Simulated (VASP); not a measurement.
# BaReO3 (Pm-3m) in VASP: further runs

BaReO3 is run at these levels: PBEsol; tasks: single point, relaxation of cell and atoms.

All numbers are computed with VASP 6.6.1; they aren't measurements. Logs are shortened: lines on timing, memory, paths and dates and some standing lists are left out, and cuts for length are marked.

### Step 1. The cell of the first run

It takes space group Pm-3m (No. 221, cubic). Conventional cell: a = 3.993 Å, b = 3.993 Å, c = 3.993 Å, α = 90.00°, β = 90.00°, γ = 90.00°. Ba (site symmetry m-3m) has 12 O at 2.82 Å and 8 Re at 3.46 Å within 3.7 Å. Within 2.6 Å of Re (site symmetry m-3m) lie 6 O at 2.00 Å. O (site symmetry 4/mmm) has 2 Re at 2.00 Å within 2.6 Å.

### Step 2. Single point, PBEsol

Input file INCAR:

```
SYSTEM = BaReO3
PREC     = Accurate       ! precision mode
ENCUT    = 600            ! plane-wave cutoff, eV
EDIFF    = 1E-6           ! SCF threshold, eV
ISMEAR   = -1             ! smearing method
SIGMA    = 0.1            ! smearing width, eV
LREAL    = .False.        ! projectors in reciprocal space
LASPH    = .True.         ! aspherical terms in the spheres
NELM     = 120            ! most SCF steps
ALGO     = Normal         ! electronic algorithm
ISIF     = 2              ! what is computed and relaxed
LWAVE    = .False.        ! write WAVECAR
LCHARG   = .True.         ! write CHGCAR
GGA      = PS             ! functional
LELF     = .True.         ! ELF
LVHAR    = .True.       
NBANDS   = 26             ! bands
GGA_COMPAT= .False.
```

Input file KPOINTS:

```
regular mesh
0
Gamma
  6 6 6
  0 0 0
```

Input file POSCAR:

```
BaReO3
1.0
    3.9934983959      0.0000000000      0.0000000000
    0.0000000000      3.9934983959      0.0000000000
    0.0000000000      0.0000000000      3.9934983959
Ba Re O
1 1 3
Direct
    0.0000000000      0.0000000000      0.0000000000
    0.5000000000      0.5000000000      0.5000000000
    0.5000000000      0.5000000000      0.0000000000
    0.0000000000      0.5000000000      0.5000000000
    0.5000000000      0.0000000000      0.5000000000
```

Potentials or basis: VASP PAW PBE potentials, release 64 (Ba_sv, Re, O).

Run with:

```console
> cat potpaw_PBE.64/Ba_sv/POTCAR potpaw_PBE.64/Re/POTCAR potpaw_PBE.64/O/POTCAR > POTCAR
> mpirun -np 1 vasp_std > vasp.out
```

OUTCAR:

```text
SYSTEM = BaReO3
   PREC = Accurate
   ENCUT = 600
   EDIFF = 1E-6
   ISMEAR = -1
   LREAL = .False.
   LASPH = .True.
   NELM = 120
   ISIF = 2
   GGA = PS

 ion  position               nearest neighbor table
   1  0.000  0.000  0.000-   3 2.82   4 2.82   5 2.82   4 2.82   5 2.82   3 2.82   4 2.82   4 2.82
                             3 2.82   5 2.82   5 2.82   3 2.82   2 3.46   2 3.46   2 3.46   2 3.46
   2  0.500  0.500  0.500-   3 2.00   4 2.00   5 2.00   3 2.00   5 2.00   4 2.00   1 3.46   1 3.46
                             1 3.46   1 3.46   1 3.46   1 3.46   1 3.46   1 3.46
   3  0.500  0.500  0.000-   2 2.00   2 2.00   1 2.82   1 2.82   1 2.82   1 2.82
   4  0.000  0.500  0.500-   2 2.00   2 2.00   1 2.82   1 2.82   1 2.82   1 2.82
   5  0.500  0.000  0.500-   2 2.00   2 2.00   1 2.82   1 2.82   1 2.82   1 2.82

  LATTYP: Found a simple cubic cell.
 ALAT       =     3.9934983959

  Lattice vectors:

 A1 = (   3.9934983959,   0.0000000000,   0.0000000000)
 A2 = (   0.0000000000,   3.9934983959,   0.0000000000)
 A3 = (   0.0000000000,   0.0000000000,   3.9934983959)

Analysis of symmetry for initial positions (statically):
=====================================================================
 Subroutine PRICEL returns:
 Original cell was already a primitive cell.

 Routine SETGRP: Setting up the symmetry group for a
 simple cubic supercell.

 Subroutine GETGRP returns: Found 48 space group operations
 (whereof 48 operations were pure point group operations)
 out of a pool of 48 trial point group operations.

The static configuration has the point symmetry O_h .

Analysis of symmetry for dynamics (positions and initial velocities):
=====================================================================
 Subroutine PRICEL returns:
 Original cell was already a primitive cell.

 Routine SETGRP: Setting up the symmetry group for a
 simple cubic supercell.

 Subroutine GETGRP returns: Found 48 space group operations
 (whereof 48 operations were pure point group operations)
 out of a pool of 48 trial point group operations.

The dynamic configuration has the point symmetry O_h .

 Subroutine INISYM returns: Found 48 space group operations
 (whereof 48 operations are pure point group operations),
 and found     1 'primitive' translations

----------------------------------------------------------------------------------------

                                     Primitive cell

  volume of cell :      63.6884

  direct lattice vectors                    reciprocal lattice vectors
     3.993498396  0.000000000  0.000000000     0.250407012  0.000000000  0.000000000
     0.000000000  3.993498396  0.000000000     0.000000000  0.250407012  0.000000000
     0.000000000  0.000000000  3.993498396     0.000000000  0.000000000  0.250407012

  length of vectors
     3.993498396  3.993498396  3.993498396     0.250407012  0.250407012  0.250407012

  position of ions in fractional coordinates (direct lattice)
     0.000000000  0.000000000  0.000000000
     0.500000000  0.500000000  0.500000000
     0.500000000  0.500000000  0.000000000
     0.000000000  0.500000000  0.500000000
     0.500000000  0.000000000  0.500000000

  ion indices of the primitive-cell ions
   primitive index   ion index
                 1           1
                 2           2
                 3           3
                 4           4
                 5           5

----------------------------------------------------------------------------------------

 KPOINTS: regular mesh

Automatic generation of k-mesh.
 Grid dimensions read from file:
 generate k-points for:    6    6    6

 Generating k-lattice:

  Cartesian coordinates                     Fractional coordinates (reciprocal lattice)
     0.041734502  0.000000000  0.000000000     0.166666667  0.000000000  0.000000000
     0.000000000  0.041734502  0.000000000     0.000000000  0.166666667  0.000000000
     0.000000000  0.000000000  0.041734502     0.000000000  0.000000000  0.166666667

  Length of vectors
     0.041734502  0.041734502  0.041734502

  Shift w.r.t. Gamma in fractional coordinates (k-lattice)
     0.000000000  0.000000000  0.000000000

 Subroutine IBZKPT returns following result:
 ===========================================

 Found     20 irreducible k-points:

 Following reciprocal coordinates:
            Coordinates               Weight
  0.000000  0.000000  0.000000      1.000000
  0.166667  0.000000  0.000000      6.000000
  0.333333  0.000000  0.000000      6.000000
  0.500000  0.000000  0.000000      3.000000
  0.166667  0.166667  0.000000     12.000000
  0.333333  0.166667  0.000000     24.000000
[... 12 lines left out ...]
  0.500000  0.500000  0.333333      6.000000
  0.500000  0.500000  0.500000      1.000000
   k-points           NKPTS =     20   k-points in BZ     NKDIM =     20   number of bands    NBANDS=     26
   number of dos      NEDOS =    301   number of ions     NIONS =      5
   total plane-waves  NPLWV =  32768
   dimension x,y,z NGX =    32 NGY =   32 NGZ =   32
   dimension x,y,z NGXF=    64 NGYF=   64 NGZF=   64
   ions per type =               1   1   3
   NGX,Y,Z   is equivalent  to a cutoff of  13.32, 13.32, 13.32 a.u.
   NGXF,Y,Z  is equivalent  to a cutoff of  26.64, 26.64, 26.64 a.u.
 SYSTEM =  BaReO3
   PREC   = accura    normal or accurate (medium, high low for compatibility)
   ISTART =      0    job   : 0-new  1-cont  2-samecut
   ICHARG =      2    charge: 1-file 2-atom 10-const
   ISPIN  =      1    spin polarized calculation?
   LNONCOLLINEAR =      F non collinear calculations
   LSORBIT =      F    spin-orbit coupling
   LASPH  =      T    aspherical Exc in radial PAW
   ENCUT  =  600.0 eV  44.10 Ry    6.64 a.u.   7.98  7.98  7.98*2*pi/ulx,y,z
   NELM   =    120;   NELMIN=  2; NELMDL= -5     # of ELM steps
   EDIFF  = 0.1E-05   stopping-criterion for ELM
   LREAL  =      F    real-space projection
[... 7 lines left out ...]
   TEBEG  =    0.0;   TEEND  =   0.0 temperature during run
   PSTRESS=    0.0 pullay stress
   NELECT =      35.0000    total number of electrons
   NUPDOWN=      -1.0000    fix difference up-down
   EMIN   =  10.00;   EMAX   =-10.00  energy-range for DOS
   EFERMI =   0.00;   METHOD = LEGACY
   ISMEAR =    -1;   SIGMA  =   0.10  broadening in eV -4-tet -1-fermi 0-gaus
   EFERMI_NEDOS =   21; number of points for ismear=-14 and -15
   IALGO  =     38    algorithm
   IMIX   =      4    mixing-type and parameters
     AMIX     =   0.40;   BMIX     =  1.00
     AMIX_MAG =   1.60;   BMIX_MAG =  1.00
  volume/ion in A,a.u.               =      12.74        85.96
  Fermi-wavevector in a.u.,A,eV,Ry     =   1.340944  2.534017 24.465058  1.798131
  Thomas-Fermi vector in A             =   2.469217
   LORBIT       =      0    0 simple, 1 ext, 2 COOP (PROOUT), +10 PAW based schemes
   GGA     = PS    functional components
   LHFCALC =     F    Hartree Fock is set to
   AEXX    =    0.0000 exact exchange contribution
   IVDW    =     0    specifies the selected vdW correction
   LEPSILON=     F    determine dielectric tensor
   LRPA    =     F    only Hartree local field effects (RPA)
 non-spin polarized calculation
  energy-cutoff  :      600.00
  volume of cell :       63.69
 maximum number of plane-waves:      2176
 NGX is ok and might be reduce to    32
   NGX = 15   NGY = 15   NGZ = 15

 number of electron      34.9999998 magnetization

 Free energy of the ion-electron system (eV)
  ---------------------------------------------------
  ext. energy  EPLUGINS =         0.00000000
  ---------------------------------------------------
  free energy    TOTEN  =       -41.34920900 eV

  energy without entropy =      -41.24793628  energy(sigma->0) =      -41.29857264

 E-fermi :   6.3721     XC(G=0): -11.8785

 val. band max:        6.3165124857   @ k =   0.3333   0.3333   0.1667
 cond. band min:       6.4161551152   @ k =   0.3333   0.3333   0.1667
 fundamental gap:      0.0996426295
 Fermi energy:         6.3721436738

 k-point     1 :       0.0000    0.0000    0.0000
  band No.  band energies     occupation
      1     -21.4805      2.00000
      2     -14.3301      2.00000
      3     -13.6626      2.00000
      4     -13.6626      2.00000
      5      -6.6810      2.00000
      6      -6.6810      2.00000
[... 18 lines left out ...]
     25      12.1621      0.00000
     26      12.1621      0.00000

 k-point     2 :       0.1667    0.0000    0.0000
  band No.  band energies     occupation
      1     -21.4465      2.00000
      2     -14.3442      2.00000
      3     -13.6537      2.00000
      4     -13.5804      2.00000
      5      -6.6421      2.00000
      6      -6.6421      2.00000
[... 18 lines left out ...]
     25      11.9426      0.00000
     26      12.3817      0.00000

 k-point     3 :       0.3333    0.0000    0.0000
  band No.  band energies     occupation
      1     -21.3766      2.00000
      2     -14.4737      2.00000
      3     -13.6358      2.00000
      4     -13.2724      2.00000
      5      -6.5615      2.00000
      6      -6.5615      2.00000
[... 18 lines left out ...]
     25      12.6911      0.00000
     26      12.6974      0.00000

 k-point     4 :       0.5000    0.0000    0.0000
  band No.  band energies     occupation
      1     -21.3407      2.00000
      2     -14.5606      2.00000
      3     -13.6269      2.00000
      4     -13.0707      2.00000
      5      -6.5198      2.00000
      6      -6.5198      2.00000
[... 18 lines left out ...]
     25      12.7556      0.00000
     26      12.7557      0.00000
[... 380 lines left out ...]
      1     -21.2170      2.00000
      2     -13.5594      2.00000
      3     -13.2751      2.00000
      4     -13.2011      2.00000
      5      -7.2969      2.00000
      6      -7.1730      2.00000
[... 18 lines left out ...]
     25      13.0685      0.00000
     26      13.2943      0.00000

 k-point    19 :       0.5000    0.5000    0.3333
  band No.  band energies     occupation
      1     -21.1975      2.00000
      2     -13.3796      2.00000
      3     -13.1860      2.00000
      4     -13.1860      2.00000
      5      -7.3348      2.00000
      6      -7.3348      2.00000
[... 18 lines left out ...]
     25      13.5921      0.00000
     26      13.7475      0.00000

 k-point    20 :       0.5000    0.5000    0.5000
  band No.  band energies     occupation
      1     -21.1790      2.00000
      2     -13.1417      2.00000
      3     -13.1417      2.00000
      4     -13.1417      2.00000
      5      -7.5189      2.00000
      6      -7.5189      2.00000
[... 18 lines left out ...]
     25      13.5941      0.00000
     26      13.5952      0.00000

------------------------ aborting loop because EDIFF is reached ----------------------------------------

  FORCE on cell =-STRESS in cart. coord.  units (eV):
  Direction    XX          YY          ZZ          XY          YZ          ZX
  --------------------------------------------------------------------------------------
  -------------------------------------------------------------------------------------
  Total        1.5692811      1.5692811      1.5692811     -0.0000000      0.0000000      0.0000000
  in kB       39.4776037     39.4776037     39.4776037     -0.0000000      0.0000000      0.0000000
  external PRESSURE =      39.4776037 kB  Pullay stress =       0.0000000 kB

 VOLUME and BASIS-vectors are now :
 -----------------------------------------------------------------------------
  energy-cutoff  :      600.00
  volume of cell :       63.69
      direct lattice vectors                 reciprocal lattice vectors
     3.993498396  0.000000000  0.000000000     0.250407012  0.000000000  0.000000000
     0.000000000  3.993498396  0.000000000     0.000000000  0.250407012  0.000000000
     0.000000000  0.000000000  3.993498396     0.000000000  0.000000000  0.250407012

 POSITION                                       TOTAL-FORCE (eV/Angst)
 -----------------------------------------------------------------------------------
      0.00000      0.00000      0.00000         0.000000      0.000000      0.000000
      1.99675      1.99675      1.99675         0.000000      0.000000      0.000000
      1.99675      1.99675      0.00000         0.000000      0.000000      0.000000
      0.00000      1.99675      1.99675         0.000000      0.000000      0.000000
      1.99675      0.00000      1.99675         0.000000      0.000000      0.000000
 -----------------------------------------------------------------------------------
    total drift:                                0.000000     -0.000000     -0.000000

  FREE ENERGIE OF THE ION-ELECTRON SYSTEM (eV)
  ---------------------------------------------------
  free  energy   TOTEN  =       -41.3492089977 eV

  energy  without entropy=      -41.2479362815  energy(sigma->0) =      -41.29857264
```

Wall time 81 s (1 thread of Intel Xeon 8259CL, shared host); peak memory 0.2 GiB.

What came out:

```
Free energy            : -41.3492 eV
Pressure               : 3.9 GPa
Band gap on the k mesh : zero (an odd number of electrons rules out a gap without spin polarisation)
```

Levels at points of the mesh, in eV from the Fermi level:
```csv
k point,band 14,band 15,band 16,band 17,band 18,band 19,band 20,band 21
"(0.00, 0.00, 0.00)",-3.74,-3.74,-3.74,-2.62,-2.62,-2.62,1.32,1.32
"(0.50, 0.00, 0.00)",-5.41,-4.36,-4.36,-2.42,0.33,0.33,1.33,3.57
"(0.50, 0.50, 0.00)",-4.31,-4.31,-3.52,0.36,0.36,1.13,2.22,4.66
"(0.50, 0.50, 0.50)",-3.44,-3.44,-3.44,1.53,1.53,1.53,3.34,3.34
```

Caveat: the cell stands under pressure; the PAW data sets were made with another functional, which shifts forces and pressure a little; spin-orbit coupling is left out, which moves the levels of the heavy elements; an odd number of electrons without spin polarisation forces a metal; a magnetic or distorted state may lie lower.

(Part 1 of 2 ends here.)
